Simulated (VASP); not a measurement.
# From one sheet to two: 1T-CdCl2 monolayer, part 3 of 9

What are the lattice, gap and band positions of 1T-CdCl2 monolayer, and what does a second sheet change?

VASP 6.6.1, plane waves and PAW; the level of theory is named at each step.

So far, gap on the k-mesh (eV): step 2 (relaxing the monolayer) 4.67; step 3 (a second relaxation) 4.66.

## (4) Vacuum level and density of states

Level of this step: r2SCAN with rVV10; plane waves and PAW (Cd, Cl) (VASP).

A static run writes the electrostatic potential without exchange and correlation (LVHAR), which is flat in the vacuum and gives the level to count from. The dipole correction cancels the field that unlike faces would set up across the vacuum.

Contents of INCAR:

```
SYSTEM = CdCl2
PREC = Normal
ENCUT = 360
EDIFF = 1E-06
NELM = 120
ISMEAR = 0
SIGMA = 0.03
LREAL = .FALSE.
ALGO = Normal
METAGGA = R2SCAN
LUSE_VDW = .TRUE.
IVDW_NL = 2
BPARAM = 11.95
CPARAM = 0.0093
LASPH = .TRUE.
NBANDS = 19
LORBIT = 11
LWAVE = .FALSE.
LCHARG = .TRUE.
IDIPOL = 3
LDIPOL = .TRUE.
DIPOL = 0.5 0.5 0.5
LVHAR = .TRUE.
LVACPOTAV = .TRUE.
NEDOS = 1500
LELF = .TRUE.
```

Contents of POSCAR:

```
CdCl2
1.0
    3.8125376227      0.0000000000      0.0000000000
   -1.9062688113      3.3017544342      0.0000000000
    0.0000000000      0.0000000000     22.0000000000
Cd Cl
1 2
Direct
    0.0000000000      0.0000000000      0.5000000000
    0.3333333333      0.6666666667      0.4337046098
    0.6666666667      0.3333333333      0.5662953902
```

Contents of KPOINTS:

```
Automatic mesh
0
Gamma
9 9 1
0 0 0
```

Contents of KPOINTS_OPT:

```
Line mode
14
Line-mode
Reciprocal
  0.00000000   0.00000000   0.00000000 GAMMA
  0.50000000   0.00000000   0.00000000 M

  0.50000000   0.00000000   0.00000000 M
  0.33333333   0.33333333   0.00000000 K

  0.33333333   0.33333333   0.00000000 K
  0.00000000   0.00000000   0.00000000 GAMMA
```

The projector-augmented-wave data sets are Cd and Cl (PBE family, release 64).

Run with:

```sh
$ mpirun -np 4 vasp_std
```

The program printed:

```text
[banner, memory and clock lines left out]
running    4 mpi-ranks, on    1 nodes
 distrk:  each k-point on    4 cores,    1 groups
 distr:  one band on    1 cores,    4 groups

 POSCAR found type information on POSCAR CdCl
 POSCAR found :  2 types and       3 ions
 [... a notice as in an earlier step ...]

 [... a notice as in an earlier step ...]

 LDA part: xc-table for (None), standard interpolation
|                                                                             |
|           W    W    AA    RRRRR   N    N  II  N    N   GGGG   !!!           |
|           W    W   A  A   R    R  NN   N  II  NN   N  G    G  !!!           |
|           W    W  A    A  R    R  N N  N  II  N N  N  G       !!!           |
|           W WW W  AAAAAA  RRRRR   N  N N  II  N  N N  G  GGG   !            |
|           WW  WW  A    A  R   R   N   NN  II  N   NN  G    G                |
|           W    W  A    A  R    R  N    N  II  N    N   GGGG   !!!           |
|                                                                             |
|     The number of bands has been changed from the values supplied in        |
|     The orbitals not found in the WAVECAR file will be initialized with     |
|     random numbers, which is usually adequate. For correlated               |
|     calculations, however, you should redo the groundstate calculation.     |
|     I found NBANDS = 19. Now, NBANDS = 20.                                  |
|                                                                             |

 POSCAR, INCAR and KPOINTS ok, starting setup
 FFT: planning ... GRIDC
 FFT: planning ... GRID_SOFT
 FFT: planning ... GRID
 WAVECAR not read
 entering main loop
       N       E                     dE             d eps       ncg     rms          rms(c)
Total rVV10 correction in eV:      0.9019546    29.2352222
DAV:   1     0.159391644954E+03    0.15939E+03   -0.83741E+03   496   0.733E+02
DAV:   2    -0.206338613367E+02   -0.18003E+03   -0.17443E+03   664   0.209E+02
DAV:   3    -0.421541155507E+02   -0.21520E+02   -0.21432E+02   564   0.773E+01
DAV:   4    -0.425681369840E+02   -0.41402E+00   -0.41364E+00   608   0.118E+01
DAV:   5    -0.425740960106E+02   -0.59590E-02   -0.59584E-02   608   0.144E+00    0.779E+00
Total rVV10 correction in eV:      0.9099849    29.2386653
DAV:   6    -0.352812663295E+02    0.72928E+01   -0.40264E+00   600   0.271E+01    0.914E+00
Total rVV10 correction in eV:      0.9109226    29.2399046
DAV:   7    -0.352672366064E+02    0.14030E-01   -0.26966E-01   604   0.407E+00    0.845E+00
Total rVV10 correction in eV:      0.9170056    29.2413027
DAV:   8    -0.352725972951E+02   -0.53607E-02   -0.96225E-02   596   0.359E+00    0.458E+00
Total rVV10 correction in eV:      0.9268432    29.2437045
DAV:   9    -0.352539251898E+02    0.18672E-01   -0.14388E-01   588   0.302E+00    0.165E+00
Total rVV10 correction in eV:      0.9268938    29.2431910
DAV:  10    -0.352515893927E+02    0.23358E-02   -0.61699E-03   612   0.657E-01    0.133E+00
Total rVV10 correction in eV:      0.9249809    29.2416311
DAV:  11    -0.352506137318E+02    0.97566E-03   -0.83074E-03   496   0.108E+00    0.732E-01
Total rVV10 correction in eV:      0.9244726    29.2407232
DAV:  12    -0.352509059433E+02   -0.29221E-03   -0.19426E-03   588   0.340E-01    0.378E-01
Total rVV10 correction in eV:      0.9242308    29.2400137
DAV:  13    -0.352512959230E+02   -0.38998E-03   -0.32631E-04   592   0.140E-01    0.194E-01
Total rVV10 correction in eV:      0.9240089    29.2389255
DAV:  14    -0.352518004634E+02   -0.50454E-03   -0.36815E-04   568   0.144E-01    0.414E-02
Total rVV10 correction in eV:      0.9238744    29.2378826
DAV:  15    -0.352520844595E+02   -0.28400E-03   -0.13335E-04   588   0.866E-02    0.384E-02
Total rVV10 correction in eV:      0.9238057    29.2366528
DAV:  16    -0.352523772362E+02   -0.29278E-03   -0.88004E-05   584   0.814E-02    0.465E-02
Total rVV10 correction in eV:      0.9238051    29.2360835
DAV:  17    -0.352524838488E+02   -0.10661E-03   -0.20447E-05   628   0.364E-02    0.466E-02
Total rVV10 correction in eV:      0.9238517    29.2357251
DAV:  18    -0.352525373638E+02   -0.53515E-04   -0.75067E-06   544   0.186E-02    0.218E-02
Total rVV10 correction in eV:      0.9239201    29.2353337
DAV:  19    -0.352525754796E+02   -0.38116E-04   -0.82321E-06   592   0.245E-02    0.134E-03
Total rVV10 correction in eV:      0.9239314    29.2352627
DAV:  20    -0.352525836565E+02   -0.81770E-05   -0.10245E-06   432   0.102E-02    0.216E-03
Total rVV10 correction in eV:      0.9239320    29.2352269
DAV:  21    -0.352525844258E+02   -0.76929E-06   -0.42339E-07   428   0.698E-03
|                                                                             |
|           W    W    AA    RRRRR   N    N  II  N    N   GGGG   !!!           |
|           W    W   A  A   R    R  NN   N  II  NN   N  G    G  !!!           |
|           W    W  A    A  R    R  N N  N  II  N N  N  G       !!!           |
|           W WW W  AAAAAA  RRRRR   N  N N  II  N  N N  G  GGG   !            |
|           WW  WW  A    A  R   R   N   NN  II  N   NN  G    G                |
|           W    W  A    A  R    R  N    N  II  N    N   GGGG   !!!           |
|                                                                             |
|     Did not find any points to average over, which means that no vacuum     |
|     field-free region was found. Please increase the size of  your cell     |
|     in the dimension of the dipole correction to obtain accurate            |
|     workfunction values.                                                    |
|                                                                             |

Total rVV10 correction in eV:      0.9239332    29.2351878
Total rVV10 correction in eV:      0.9239341    29.2351981
   1 F= -.35252584E+02 E0= -.35252584E+02  d E =-.314324E-12
 Start KPOINTS_OPT (optional k-point list driver)
k-point batch [1-12\42]
       N       E                     dE             ncg
DAV:   1    -0.114045931554E+04   -0.41963E+04      488
DAV:   2    -0.326213358464E+04   -0.21217E+04      668
DAV:   3    -0.353383685266E+04   -0.27170E+03      568
DAV:   4    -0.353889427464E+04   -0.50574E+01      596
DAV:   5    -0.353896285662E+04   -0.68582E-01      620
DAV:   6    -0.353896436051E+04   -0.15039E-02      636
DAV:   7    -0.353896440870E+04   -0.48193E-04      640
DAV:   8    -0.353896441055E+04   -0.18546E-05      620
DAV:   9    -0.353896441063E+04   -0.73133E-07      400
[...]
k-point batch [37-42\42]
       N       E                     dE             ncg
DAV:   1     0.247671586282E+04   -0.10126E+04      248
DAV:   2     0.144926420316E+04   -0.10275E+04      352
DAV:   3     0.131680495775E+04   -0.13246E+03      276
DAV:   4     0.131458935819E+04   -0.22156E+01      284
DAV:   5     0.131454491408E+04   -0.44444E-01      320
DAV:   6     0.131454429414E+04   -0.61994E-03      292
DAV:   7     0.131454427208E+04   -0.22059E-04      348
DAV:   8     0.131454427124E+04   -0.83992E-06      264
```

It took 73 s on 4 MPI ranks of Intel Xeon 6975P-C (Granite Rapids), shared host; peak memory 0.75 GiB.

OUTCAR, selected parts (step 4):

```text
  LATTYP: Found a hexagonal cell.
 ALAT       =     3.8125376227
 C/A-ratio  =     5.7704348592

The static configuration has the point symmetry D_3d.

 Found     12 irreducible k-points:

   k-points           NKPTS =     12   k-points in BZ     NKDIM =     12   number of bands    NBANDS=     20

   ENCUT  =  360.0 eV  26.46 Ry    5.14 a.u.   5.90  5.90 34.04*2*pi/ulx,y,z

   NELECT =      26.0000    total number of electrons

 E-fermi :  -6.1597

 k-point     1 :       0.0000    0.0000    0.0000
  band No.  band energies     occupation
    ...
      9      -7.0371      2.00000
     10      -6.8628      2.00000
     11      -6.8628      2.00000
     12      -6.2972      2.00000
     13      -6.2972      2.00000
     14      -1.6385      0.00000
     15       0.6560      0.00000
     16       2.0605      0.00000
     17       2.1662      0.00000
     18       2.6638      0.00000
    ...

 k-point     2 :       0.1111    0.0000    0.0000
  band No.  band energies     occupation
    ...
      9      -7.1624      2.00000
     10      -6.9770      2.00000
     11      -6.9578      2.00000
     12      -6.5645      2.00000
     13      -6.3162      2.00000
     14      -1.3138      0.00000
     15       1.0851      0.00000
     16       2.1908      0.00000
     17       2.3216      0.00000
     18       2.7081      0.00000
    ...

  Total        0.0080385      0.0080385     -0.1506334      0.0000000      0.0000000      0.0000000
  in kB        0.0465055      0.0465055     -0.8714655      0.0000000      0.0000000      0.0000000
  external PRESSURE =      -0.2594849 kB  Pullay stress =       0.0000000 kB

  energy-cutoff  :      360.00
  volume of cell :      276.94
      direct lattice vectors                 reciprocal lattice vectors
     3.812537623  0.000000000  0.000000000     0.262292494  0.151434642  0.000000000
    -1.906268811  3.301754434  0.000000000     0.000000000  0.302869284  0.000000000
     0.000000000  0.000000000 22.000000000     0.000000000  0.000000000  0.045454545

 POSITION                                       TOTAL-FORCE (eV/Angst)
 -----------------------------------------------------------------------------------
      0.00000      0.00000     11.00000         0.000000      0.000000     -0.000000
     -0.00000      2.20117      9.54150         0.000000     -0.000000      0.002564
      1.90627      1.10058     12.45850        -0.000000      0.000000     -0.002564
 -----------------------------------------------------------------------------------
    total drift:                                0.000000      0.000000      0.000000

  FREE ENERGIE OF THE ION-ELECTRON SYSTEM (eV)
  ---------------------------------------------------
  free  energy   TOTEN  =       -35.2525844258 eV

  energy  without entropy=      -35.2525844258  energy(sigma->0) =      -35.25258443

 vacuum level on the upper side and lower side of the slab         2.038         2.038

 total charge
# of ion       s       p       d       tot
------------------------------------------
    1        0.306   0.231   9.630  10.166
    2        1.608   3.539   0.000   5.147
    3        1.608   3.539   0.000   5.147
--------------------------------------------------
tot          3.522   7.308   9.630  20.460

[... 4 parts as in an earlier step ...]

[... 6 further parts left out ...]
```

This step gave:

```
electronic cycles                                 : 21
Fermi energy                                      : -6.160 eV
least gap on mesh and path                        : 4.659 eV
least direct gap on mesh and path                 : 4.659 eV
vacuum levels                                     : 2.038, 2.038 eV
ionisation potentials of the upper and lower face : 8.335, 8.335 eV
electron affinities of the upper and lower face   : 3.676, 3.676 eV
```

The electronic bands at the labelled points (eV, zero at the valence-band top; v1 is the highest filled band, c1 the lowest empty one):

| point | v4 | v3 | v2 | v1 | c1 | c2 | c3 | c4 |
| --- | --- | --- | --- | --- | --- | --- | --- | --- |
| Γ | -0.57 | -0.57 | 0.00 | 0.00 | 4.66 | 6.95 | 8.36 | 8.46 |
| 0.54 of the way | -1.04 | -1.04 | -0.42 | -0.06 | 5.67 | 7.90 | 9.18 | 9.34 |
| M | -1.42 | -1.33 | -0.22 | -0.09 | 5.46 | 7.73 | 9.91 | 10.21 |
| 0.54 of the way | -1.79 | -1.43 | -0.35 | -0.23 | 5.82 | 8.47 | 9.72 | 10.49 |
| K | -2.08 | -1.78 | -0.34 | -0.34 | 6.03 | 9.23 | 9.23 | 10.66 |
| 0.54 of the way | -1.45 | -0.78 | -0.31 | -0.30 | 5.75 | 8.53 | 8.65 | 9.36 |
| Γ | -0.57 | -0.57 | 0.00 | 0.00 | 4.66 | 6.95 | 8.36 | 8.46 |

Of the projections kept (Cd, Cl), the largest for each band there; the rest of the weight can lie on other orbitals:

| point | v4 | v3 | v2 | v1 | c1 | c2 | c3 | c4 |
| --- | --- | --- | --- | --- | --- | --- | --- | --- |
| Γ | Cl 0.97 | Cl 0.97 | Cl 0.87 | Cl 0.87 | Cd 0.51 | Cd 0.62 | Cl 0.67 | Cl 0.65 |
| M | Cl 0.94 | Cl 0.95 | Cl 0.88 | Cl 0.87 | Cd 0.68 | Cd 0.53 | Cd 0.76 | Cd 0.76 |
| K | Cl 0.85 | Cl 0.93 | Cl 0.89 | Cl 0.89 | Cd 0.61 | Cl 0.51 | Cl 0.51 | Cl 0.51 |
| Γ | Cl 0.97 | Cl 0.97 | Cl 0.87 | Cl 0.87 | Cd 0.51 | Cd 0.62 | Cl 0.67 | Cl 0.65 |

Zero at the Fermi level. Table of planar average of the electrostatic potential by height:

height (Å), planar average of the electrostatic potential (eV) and a bar from the least value:
```
        0       8.20 ##############################
        1       8.20 ##############################
        2       8.20 ##############################
        3       8.20 ##############################
        4       8.20 ##############################
        5       8.20 ##############################
        6       8.20 ##############################
        7       8.19 ##############################
        8       8.01 #############################
        9       1.67 ############
       10      -2.86 
       11      -0.21 #######
       12      -2.86 
       13       1.67 ############
       14       8.01 #############################
       15       8.19 ##############################
       16       8.20 ##############################
       17       8.20 ##############################
       18       8.20 ##############################
       19       8.20 ##############################
       20       8.20 ##############################
       21       8.20 ##############################
```

Density of states in the PAW spheres, an atom over height of the layer and energy from the Fermi level.

Ten even steps from '_' (0.00 states/eV) to '@' (2.66 states/eV), each cell a mean:
```
______
______
..__..
@@::@@
##..##
--__--
--__--
++__++
==__==
--__--
..__..
..__..
::__::
......
::..::
::::::
______
______
______
______
______
______
```
Columns: height of the layer (Å) from 9.5 to 12.5; rows upwards: energy from the Fermi level (eV) from -4.9 to 0.5.

Valence density in the ca plane at fractional y = 0.000, with atoms of Cd within 0.2 Å of it. It is the smooth field of the valence electrons, not physical close to the nuclei.

Ten steps, logarithmic in the rise over the least value, from '0' (0.00 × 1e0 e/Å³) to '9' (8.95 × 1e0 e/Å³), each cell a mean:
```
00000000000000000000136898621000000000000000
00000000000000000000124676421000000000000000
00000000000000000011222333222110000000000000
00000000000000000012222111222210000000000000
00000000000000000122332111233221000000000000
00000000000000000112332111233210000000000000
00000000000000000012222222222210000000000000
00000000000000000001123454321100000000000000
00000000000000000000125787521000000000000000
00000000000000000000136999631000000000000000
```
Columns run along c (16.0 Å, from fractional 0.10 to 0.83 of the cell), rows up along a (3.8 Å). Atoms in or near the plane, at fractional coordinates: Cd at (0.50, 0.00).

ELF in the ca plane at fractional y = 0.000, with atoms of Cd within 0.2 Å of it. It is the smooth field of the valence electrons, not physical close to the nuclei.

Ten even steps from '0' (0.00) to '9' (0.77), each cell a mean:
```
00000000000000000000012000220000000000000000
00000000000000000011112222211110000000000000
00000000000000001245531121135542113000000000
00000000000000112578974111378875200100000000
00000000000000013689996201699986410100000000
00000000000000013589985101589986311000000000
00000000000002111467752111257763100000000000
00000000000000000123211222112321000000000000
00000000000000000000012101211000000000000000
00000000000000000000022010220000000000000000
```
Columns run along c (16.0 Å, from fractional 0.10 to 0.83 of the cell), rows up along a (3.8 Å). Atoms in or near the plane, at fractional coordinates: Cd at (0.50, 0.00).

The map of layer states is cut here 0.5 eV above the Fermi level, so it leaves out the states above that, and it starts at -5 eV, leaving out a taller peak below that would set the scale.

The vacuum level lies 8.34 eV above the highest filled level at the upper face; both faces agree, as the slab has next to no dipole.

The program found no field-free point at its default tolerance, but its printed level agrees with the flat part of the planar average.

[end of part 3 of 9]

[Lines on the potential files, build, host, timing and source positions are cut from VASP's logs without a mark.]

[Logs are printed without paths, hosts, clocks, repeated set-up lines and the standing remarks that a program may print on its own settings, such as how far it seeks lower states.]

[Hosts, paths, dates, database ids (printed as entryN), source tags and the programs' standing remarks are cut or masked in the printed files.]

[Runs that stopped without an error message from VASP are left out.]

[In band tables of VASP the shares of atoms and orbitals are scaled to a sum of 1 inside the atoms' spheres.]
